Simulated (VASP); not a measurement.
Computed with PBEsol GGA, VASP's PBE PAW potentials (set 64) (plane waves; VASP).

The input files of a VASP run:

### POSCAR
```
CaGaGeH
1
    4.1007648255     0.0000000000    -0.0000000000
   -2.0503824128     3.5513669371     0.0000000000
   -0.0000000000    -0.0000000000     4.6182356372
Ca Ga Ge H
1 1 1 1
Direct
  0.3333330000   0.6666670000   0.9960724909
  0.0000000000   0.0000000000   0.5621550616
  0.6666670000   0.3333330000   0.4227364994
  0.0000000000   0.0000000000   0.9378359481
```

**INCAR**
```
SYSTEM = CaGaGeH
LREAL = .FALSE.   # projection in real space or not
IBRION = 6   # finite differences
KBLOWUP = .FALSE.
NFREE = 2
SIGMA = 0.05
POTIM = 0.015   # step
LMAXMIX = 4   # l cut-off of mixed one-centre charges
NELM = 100   # most electronic steps
ALGO = Normal
ISMEAR = 0   # Gaussian
ENCUT = 530   # plane-wave cut-off (eV)
ISIF = 3
PREC = Accurate
EDIFF = 1E-7
LASPH = .TRUE.   # aspherical one-centre terms
LWAVE = .FALSE.
NSW = 1
GGA = PS
LCHARG = .FALSE.
```

**KPOINTS**
```
Automatic mesh
0
gamma
 6 6 5
```

POTCAR, in this order: Ca_sv Ga_d Ge_d H (PBE.64 set). Program: vasp_std.

Output of the run:

OUTCAR:
```


   1 f  =   35.555697 THz   223.403036 2PiTHz 1186.010405 cm-1   147.046483 meV

   2 f  =   22.532126 THz   141.573524 2PiTHz  751.590825 cm-1    93.185344 meV

   3 f  =   22.532123 THz   141.573507 2PiTHz  751.590735 cm-1    93.185333 meV

   4 f  =    7.874556 THz    49.477293 2PiTHz  262.666906 cm-1    32.566531 meV

   5 f  =    7.874555 THz    49.477287 2PiTHz  262.666874 cm-1    32.566527 meV

   6 f  =    5.036431 THz    31.644829 2PiTHz  167.997252 cm-1    20.828995 meV

   7 f  =    4.573992 THz    28.739241 2PiTHz  152.571958 cm-1    18.916503 meV

   8 f  =    4.573992 THz    28.739237 2PiTHz  152.571940 cm-1    18.916501 meV

   9 f  =    4.533603 THz    28.485465 2PiTHz  151.224702 cm-1    18.749465 meV

  10 f/i=    0.003230 THz     0.020295 2PiTHz    0.107742 cm-1     0.013358 meV

  11 f/i=    0.003230 THz     0.020295 2PiTHz    0.107742 cm-1     0.013358 meV

  12 f/i=    0.009675 THz     0.060793 2PiTHz    0.322739 cm-1     0.040014 meV

 ELASTIC MODULI CONTR FROM IONIC RELAXATION (kBar)
 Direction    XX          YY          ZZ          XY          YZ          ZX
 --------------------------------------------------------------------------------
 XX         -80.3105     70.8131      3.3604      0.0000     49.1170     -0.0000
 YY          70.8131    -80.3105      3.3604      0.0000    -49.1170      0.0000
 ZZ           3.3604      3.3604   -248.7580     -0.0000      0.0000     -0.0000
 XY           0.0000      0.0000     -0.0000    -75.5618      0.0000     49.1169
 YZ          49.1170    -49.1170      0.0000      0.0000    -50.1457      0.0000
 ZX          -0.0000      0.0000     -0.0000     49.1169      0.0000    -50.1457
 --------------------------------------------------------------------------------

 TOTAL ELASTIC MODULI (kBar)
 Direction    XX          YY          ZZ          XY          YZ          ZX
 --------------------------------------------------------------------------------
 XX        1526.4795    425.2110    243.5415     -0.0000   -131.4019      0.0000
 YY         425.2110   1526.4802    243.5416     -0.0000    131.4019     -0.0000
 ZZ         243.5415    243.5416    712.8445     -0.0000      0.0000     -0.0000
 XY          -0.0000     -0.0000     -0.0000    550.6344     -0.0000   -131.4019
 YZ        -131.4019    131.4019      0.0000     -0.0000    412.5357     -0.0000
 ZX           0.0000     -0.0000     -0.0000   -131.4019     -0.0000    412.5357
 --------------------------------------------------------------------------------
```
(Selected blocks of OUTCAR.)

The structure comes from a computed database's CaGaGeH entry (P3m1); how it stands against other phases isn't given here. It was relaxed first, which changed the volume by -6 %.
